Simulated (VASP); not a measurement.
Energy against volume of Mg$_{2}$Sn (antifluorite). All values below come from AM05 GGA, VASP's PBE PAW potentials (set 64) (plane waves; VASP). Run with 520 eV cut-off, 8×8×8 Γ-centred mesh, first-order Methfessel-Paxton smearing of 0.10 eV, potentials Mg Sn_d.

```json
[
 {"V (Å³/atom)": "24.971", "E (eV/atom)": "-2.57707"},
 {"V (Å³/atom)": "25.743", "E (eV/atom)": "-2.57949"},
 {"V (Å³/atom)": "26.515", "E (eV/atom)": "-2.57572"},
 {"V (Å³/atom)": "27.288", "E (eV/atom)": "-2.56665"}
]
```

Task: Fit these four points and predict the energy of the run at 24.198 Å³/atom.

Result: A cubic in V^(−2/3), the third-order Birch-Murnaghan form, passes through the four points with V0 = 25.64 Å³/atom and B0 = 43 GPa, and gives -2.5674 eV/atom there. The run gave -2.5674 eV/atom, +0.0 meV/atom from the fit; all five points give B0 = 44 GPa.

The compound is Mg2Sn in the antifluorite structure. It was relaxed first.
